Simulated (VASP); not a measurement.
# XPS shifts in Al2Pd3, part 3 of 3

Wanted: the chemical shifts that photoemission would resolve in Al2Pd3.

VASP 6.6.1, plane waves and PAW; the level of theory is named at each step.

Still holding for the runs below: This run has no spin polarisation.

So far. Step 2 (Relaxation): The forces on the free atoms are under 0.05 eV/Å. Step 4 (Core hole, atom Al4, shell 2p): This is the reference for holes on Al.

## Step 5: Core hole, atom Al3, shell 2p

Level of this step: final-state core hole with the electron kept at the Fermi level, PBE; plane waves and PAW (Al, Al, Pd) (VASP).

The same hole on the next atom.

The input, INCAR:

```
SYSTEM = Al2Pd3
PREC = Normal
ENCUT = 330
EDIFF = 1E-05
NELM = 120
ISMEAR = 0
SIGMA = 0.1
LREAL = Auto
ALGO = Fast
GGA = PE
NBANDS = 92
LWAVE = .FALSE.
LCHARG = .FALSE.
KPAR = 2
NCORE = 4
ICORELEVEL = 2
CLNT = 1
CLN = 2
CLL = 1
CLZ = 1
ISIF = 0
```

The input, POSCAR:

```
Al2Pd3
1.0
    5.5720014357      0.0000000000      0.0000000000
    0.0000000000      5.5720014357      0.0000000000
    0.0000000000      0.0000000000     21.8800000000
Al Al Pd
1 7 12
Direct
    0.0000000000      0.5000000000      0.6693000764
    0.0000000000      0.0000000000      0.6693000764
    0.5000000000      0.0000000000      0.6693000764
    0.5000000000      0.5000000000      0.6693000764
    0.0000000000      0.0000000000      0.3306999236
    0.5000000000      0.0000000000      0.3306999236
    0.0000000000      0.5000000000      0.3306999236
    0.5000000000      0.5000000000      0.3306999236
    0.2500000000      0.2500000000      0.5941031736
    0.7500000000      0.2500000000      0.5941031736
    0.2500000000      0.7500000000      0.5941031736
    0.7500000000      0.7500000000      0.5941031736
    0.0000000000      0.0000000000      0.5000000000
    0.5000000000      0.0000000000      0.5000000000
    0.0000000000      0.5000000000      0.5000000000
    0.5000000000      0.5000000000      0.5000000000
    0.2500000000      0.2500000000      0.4058968264
    0.7500000000      0.2500000000      0.4058968264
    0.2500000000      0.7500000000      0.4058968264
    0.7500000000      0.7500000000      0.4058968264
```

The input, KPOINTS:

```
Automatic mesh
0
Gamma
4 4 1
0 0 0
```

PAW data sets: Al, Al and Pd (PBE family, release 64).

Run with:

```bash
$ mpirun -np 8 vasp_std
```

What it wrote:

```text
[... set-up lines as in an earlier step ...]
 entering main loop
       N       E                     dE             d eps       ncg     rms          rms(c)
DAV:   1     0.673421403662E+03    0.67342E+03   -0.48271E+04  1112   0.925E+02
DAV:   2    -0.638683585482E+02   -0.73729E+03   -0.68503E+03  1288   0.231E+02
DAV:   3    -0.111541971433E+03   -0.47674E+02   -0.43866E+02  1360   0.537E+01
DAV:   4    -0.113206429452E+03   -0.16645E+01   -0.16505E+01  1440   0.103E+01
[...]
RMM:  26    -0.104343295714E+03   -0.45578E-04   -0.54080E-06   705   0.528E-03    0.253E-03
RMM:  27    -0.104343305717E+03   -0.10004E-04   -0.12220E-06   275   0.256E-03    0.508E-03
RMM:  28    -0.104343307780E+03   -0.20622E-05   -0.49268E-07   231   0.214E-03
   1 F= -.10434331E+03 E0= -.10431888E+03  d E =-.488606E-01
```

Run time: 15 s. Hardware: 8 MPI ranks of AMD EPYC 9R45, shared host; peak memory 1.3 GiB; 1.9 min of CPU time.

OUTCAR, selected parts (step 5):

```text
 POSITION                                       TOTAL-FORCE (eV/Angst)
 -----------------------------------------------------------------------------------
      0.00000      2.78600     14.64429         0.000000      0.000000     -0.239842
      0.00000      0.00000     14.64429         0.000000      0.000000      0.034284
      2.78600      0.00000     14.64429         0.000000      0.000000      0.059083
      2.78600      2.78600     14.64429         0.000000      0.000000      0.034284
      0.00000      0.00000      7.23571         0.000000      0.000000     -0.018923
      2.78600      0.00000      7.23571         0.000000      0.000000     -0.058796
      0.00000      2.78600      7.23571         0.000000      0.000000      0.032158
      2.78600      2.78600      7.23571         0.000000      0.000000     -0.018923
      1.39300      1.39300     12.99898        -0.151669      0.151669      0.014175
      4.17900      1.39300     12.99898         0.151669      0.151669      0.014175
      1.39300      4.17900     12.99898        -0.151669     -0.151669      0.014175
      4.17900      4.17900     12.99898         0.151669     -0.151669      0.014175
      0.00000      0.00000     10.94000         0.000000      0.000000     -0.063728
      2.78600      0.00000     10.94000         0.000000      0.000000      0.128873
[...]
-----------------------------------------------------------------------------------
    total drift:                                0.000000      0.000000      0.008757

  FREE ENERGIE OF THE ION-ELECTRON SYSTEM (eV)
  ---------------------------------------------------
  free  energy   TOTEN  =      -104.3433077796 eV

  energy  without entropy=     -104.2944471831  energy(sigma->0) =     -104.31887748

[... 2 parts as in an earlier step ...]

[... 1 further part left out ...]
[key lines of the parts left out:]
E-fermi :   1.7775
```

Against the hole on Al4 the energy differs by -0.00 eV.

## Step 6: Core hole, atom Pd9, shell 3d

This step: final-state core hole with the electron kept at the Fermi level, PBE; plane waves and PAW (Pd, Al, Pd) (VASP 6.6.1).

System of this step: Al2Pd3. The cell holds 20 atoms: 12 Pd and 8 Al. Its edges and angles: a = 5.572 Å, b = 5.572 Å, c = 21.880 Å, α = 90.0°, β = 90.0°, γ = 90.0°. It derives from Pd. Overlayer: added Al, how one layer, both faces. Vacuum lies along c.

A core electron of Pd9 (3d) is moved to the Fermi level; this atom comes first in POSCAR as a species of its own.

Edit INCAR of step 5 so:

```diff
@@ -17,4 +17,4 @@
 CLNT = 1
-CLN = 2
-CLL = 1
+CLN = 3
+CLL = 2
 CLZ = 1
```

Edit POSCAR of step 5 so:

```diff
@@ -5,8 +5,9 @@
     0.0000000000      0.0000000000     21.8800000000
-Al Al Pd
-1 7 12
+Pd Al Pd
+1 8 11
 Direct
-    0.0000000000      0.5000000000      0.6693000764
+    0.2500000000      0.2500000000      0.5941031736
     0.0000000000      0.0000000000      0.6693000764
     0.5000000000      0.0000000000      0.6693000764
+    0.0000000000      0.5000000000      0.6693000764
     0.5000000000      0.5000000000      0.6693000764
@@ -16,3 +17,2 @@
     0.5000000000      0.5000000000      0.3306999236
-    0.2500000000      0.2500000000      0.5941031736
     0.7500000000      0.2500000000      0.5941031736
```

KPOINTS is that of step 5.

Potentials, in the order of the species: Pd, Al and Pd (PBE family, release 64).

Run with:

```bash
$ mpirun -np 8 vasp_std
```

What it wrote:

```text
[banner, memory and clock lines left out]
running    8 mpi-ranks, on    1 nodes
[...]
LDA part: xc-table for (Slater+PW92), standard interpolation
 POSCAR, INCAR and KPOINTS ok, starting setup
[...]
entering main loop
       N       E                     dE             d eps       ncg     rms          rms(c)
DAV:   1     0.533018894873E+03    0.53302E+03   -0.48953E+04  1120   0.925E+02
DAV:   2    -0.204272620381E+03   -0.73729E+03   -0.68936E+03  1284   0.234E+02
DAV:   3    -0.249046035091E+03   -0.44773E+02   -0.41050E+02  1304   0.528E+01
DAV:   4    -0.250577460966E+03   -0.15314E+01   -0.15215E+01  1440   0.102E+01
[...]
RMM:  23    -0.241610076134E+03   -0.13774E-03   -0.61663E-06   607   0.439E-03    0.267E-03
RMM:  24    -0.241610108035E+03   -0.31901E-04   -0.19157E-06   391   0.293E-03    0.864E-04
RMM:  25    -0.241610114930E+03   -0.68949E-05   -0.80749E-07   309   0.258E-03
   1 F= -.24161011E+03 E0= -.24158913E+03  d E =-.419705E-01
```

The job ended after 13 s (8 MPI ranks; peak memory 1.4 GiB).

OUTCAR, selected parts (step 6):

```text
 POSITION                                       TOTAL-FORCE (eV/Angst)
 -----------------------------------------------------------------------------------
      1.39300      1.39300     12.99898        -0.000000     -0.000000     -1.718096
      0.00000      0.00000     14.64429        -0.271982     -0.271982      0.482074
      2.78600      0.00000     14.64429         0.271982     -0.271982      0.482074
      0.00000      2.78600     14.64429        -0.271982      0.271982      0.482074
      2.78600      2.78600     14.64429         0.271982      0.271982      0.482074
      0.00000      0.00000      7.23571        -0.014075     -0.014075     -0.050181
      2.78600      0.00000      7.23571         0.014075     -0.014075     -0.050181
      0.00000      2.78600      7.23571        -0.014075      0.014075     -0.050181
      2.78600      2.78600      7.23571         0.014075      0.014075     -0.050181
      4.17900      1.39300     12.99898         0.000000     -0.000000      0.009428
      1.39300      4.17900     12.99898         0.000000     -0.000000      0.009428
      4.17900      4.17900     12.99898        -0.000000     -0.000000     -0.057165
      0.00000      0.00000     10.94000        -0.044713     -0.044713     -0.035738
      2.78600      0.00000     10.94000         0.044713     -0.044713     -0.035738
[...]
-----------------------------------------------------------------------------------
    total drift:                                0.000000      0.000000     -0.004829

  FREE ENERGIE OF THE ION-ELECTRON SYSTEM (eV)
  ---------------------------------------------------
  free  energy   TOTEN  =      -241.6101149299 eV

  energy  without entropy=     -241.5681444754  energy(sigma->0) =     -241.58912970

[... 2 parts as in an earlier step ...]

[... 1 further part left out ...]
[key lines of the parts left out:]
E-fermi :   1.8376
```

This is the reference for holes on Pd.

## Step 7: Core hole, atom Pd13, shell 3d

The same hole on the next atom.

INCAR is that of step 6.

Edit POSCAR of step 6 so:

```diff
@@ -8,3 +8,3 @@
 Direct
-    0.2500000000      0.2500000000      0.5941031736
+    0.0000000000      0.0000000000      0.5000000000
     0.0000000000      0.0000000000      0.6693000764
@@ -17,2 +17,3 @@
     0.5000000000      0.5000000000      0.3306999236
+    0.2500000000      0.2500000000      0.5941031736
     0.7500000000      0.2500000000      0.5941031736
@@ -20,3 +21,2 @@
     0.7500000000      0.7500000000      0.5941031736
-    0.0000000000      0.0000000000      0.5000000000
     0.5000000000      0.0000000000      0.5000000000
```

KPOINTS is that of step 6.

Run with:

```bash
$ mpirun -np 8 vasp_std
```

What it wrote:

```text
[... set-up lines as in an earlier step ...]
 entering main loop
       N       E                     dE             d eps       ncg     rms          rms(c)
DAV:   1     0.534076916162E+03    0.53408E+03   -0.48937E+04  1120   0.925E+02
DAV:   2    -0.206967989954E+03   -0.74104E+03   -0.68981E+03  1284   0.234E+02
DAV:   3    -0.251019178960E+03   -0.44051E+02   -0.41359E+02  1304   0.532E+01
DAV:   4    -0.252402870005E+03   -0.13837E+01   -0.13761E+01  1448   0.970E+00
[...]
RMM:  21    -0.242833408288E+03   -0.81998E-04   -0.42823E-06   579   0.474E-03    0.323E-03
RMM:  22    -0.242833438277E+03   -0.29989E-04   -0.22919E-06   418   0.323E-03    0.167E-03
RMM:  23    -0.242833446130E+03   -0.78536E-05   -0.10760E-06   343   0.281E-03
   1 F= -.24283345E+03 E0= -.24281161E+03  d E =-.436789E-01
```

It took 13 s on 8 MPI ranks; peak memory 1.3 GiB; 96 s of CPU time.

From OUTCAR (step 7):

```text
 POSITION                                       TOTAL-FORCE (eV/Angst)
 -----------------------------------------------------------------------------------
      0.00000      0.00000     10.94000         0.000000     -0.000000     -0.000000
      0.00000      0.00000     14.64429         0.000000     -0.000000      0.077200
      2.78600      0.00000     14.64429         0.000000     -0.000000      0.075399
      0.00000      2.78600     14.64429         0.000000     -0.000000      0.075399
      2.78600      2.78600     14.64429         0.000000     -0.000000      0.014693
      0.00000      0.00000      7.23571         0.000000     -0.000000     -0.077200
      2.78600      0.00000      7.23571        -0.000000     -0.000000     -0.075399
      0.00000      2.78600      7.23571         0.000000     -0.000000     -0.075399
      2.78600      2.78600      7.23571        -0.000000     -0.000000     -0.014693
      1.39300      1.39300     12.99898         0.110755      0.110755      0.062408
      4.17900      1.39300     12.99898        -0.110755      0.110755      0.062408
      1.39300      4.17900     12.99898         0.110755     -0.110755      0.062408
      4.17900      4.17900     12.99898        -0.110755     -0.110755      0.062408
      2.78600      0.00000     10.94000         0.000000     -0.000000     -0.000000
[...]
-----------------------------------------------------------------------------------
    total drift:                                0.000000      0.000000      0.000000

  FREE ENERGIE OF THE ION-ELECTRON SYSTEM (eV)
  ---------------------------------------------------
  free  energy   TOTEN  =      -242.8334461304 eV

  energy  without entropy=     -242.7897671838  energy(sigma->0) =     -242.81160666

[... 2 parts as in an earlier step ...]

[... 1 further part left out ...]
[key lines of the parts left out:]
E-fermi :   1.8656
```

Against the hole on Pd9 the energy differs by -1.22 eV.

## Step 8: Summary

This step: core-level shifts, PBE; plane waves and PAW (VASP 6.6.1).

This step runs nothing: it gathers the runs above.

A positive shift is a higher binding energy. Cost is wall time times ranks on a shared host. Core-level shifts:

| atom | region | shell | Kohn-Sham level below the Fermi level (eV) | initial-state shift (eV) | final-state shift (eV) | shifts are from | cost (core minutes) |
| --- | --- | --- | --- | --- | --- | --- | --- |
| Al4 | layer 1 | 2p | 65.01 | 0 | 0 | Al4 | 2 |
| Al3 | layer 1 | 2p | 65.01 | 0 | -3.00e-8 | Al4 | 2 |
| Pd9 | layer 2 | 3d | 325.2 | 0 | 0 | Pd9 | 1.76 |
| Pd13 | layer 3 | 3d | 324.1 | -1.064 | -1.222 | Pd9 | 1.68 |

## Step 9: Summary of results

| Quantity | Value |
| --- | --- |
| Pd13 3d (layer 3), from Pd9 | initial state -1.06 eV, final state -1.22 eV |

In words: Against Pd9, Pd13 is shifted by -1.06 eV in the initial state and by -1.22 eV with the hole (energies extrapolated to zero smearing). Al3 has the level of the reference atom in both states, as equivalent sites do. Only these atoms were given a hole, so other sites aren't ranked. The difference of the two pictures holds the screening of the hole, but also the cell's limits: holes repeat 5.6 Å apart, and the electron from the core stays in the cell. Cell size, mesh and smearing weren't varied between the hole runs, and no dipole correction was applied to the slab. The other core electrons are frozen, spin-orbit splitting and multiplets are absent, and only shifts between atoms of one element are meaningful. Not tabulated here, as repeats of values shown or as unfit to read for their mesh, reference level or band range: core levels (core hole).

[Lines on the potential files, build, host, timing and source positions are cut from VASP's logs without a mark.]

[Logs are printed without paths, hosts, clocks, repeated set-up lines and the standing remarks that a program may print on its own settings, such as how far it seeks lower states.]

[Hosts, paths, dates, database ids (printed as entryN), source tags and the programs' standing remarks are cut or masked in the printed files.]
